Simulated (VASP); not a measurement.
Data:

```xyz
10
Lattice="4.9428 0.0000 0.0000 3.2952 3.6841 0.0000 0.0000 0.0000 23.9715" Properties=species:S:1:pos:R:3 pbc="T T T"
Al     5.3547     2.3947     7.9248
Al     7.8261     3.4999     8.8273
Al     2.0595     0.9210     9.7297
Al     4.5309     2.0263    10.6321
Al     7.0023     3.1315    11.5345
Al     1.2357     0.5526    12.4370
Al     3.7071     1.6579    13.3394
Al     6.1785     2.7631    14.2418
Al     0.4119     0.1842    15.1443
Al     2.8833     1.2894    16.0467
```

Method: PBE GGA, VASP's PBE PAW potentials (set 64) (plane waves; VASP). Run with PREC = Normal, EDIFF = 1E-5, 400 eV cut-off, 8×8×1 Γ-centred mesh, first-order Methfessel-Paxton smearing of 0.10 eV, potentials Al.

Problem. The ions are relaxed. Predict the relaxed structure.

Solution. 
```xyz
10
Lattice="4.9428 0.0000 0.0000 3.2952 3.6841 0.0000 0.0000 0.0000 23.9715" Properties=species:S:1:pos:R:3 pbc="T T T"
Al     5.1761     2.3148     8.0068
Al     7.6599     3.4256     8.6810
Al     1.9440     0.8694     9.7175
Al     4.4224     1.9777    10.6194
Al     6.9842     3.1234    11.5200
Al     1.2538     0.5607    12.4516
Al     3.8156     1.7064    13.3522
Al     6.2939     2.8147    14.2540
Al     0.5781     0.2585    15.2906
Al     3.0619     1.3693    15.9647
```

Problem. How much energy does the relaxation gain?

Solution. The energy (σ→0) changes by -11.2 meV/atom, in 15 ionic steps.

The cell is a thin slab with vacuum, built from Al (fcc): (210) face.
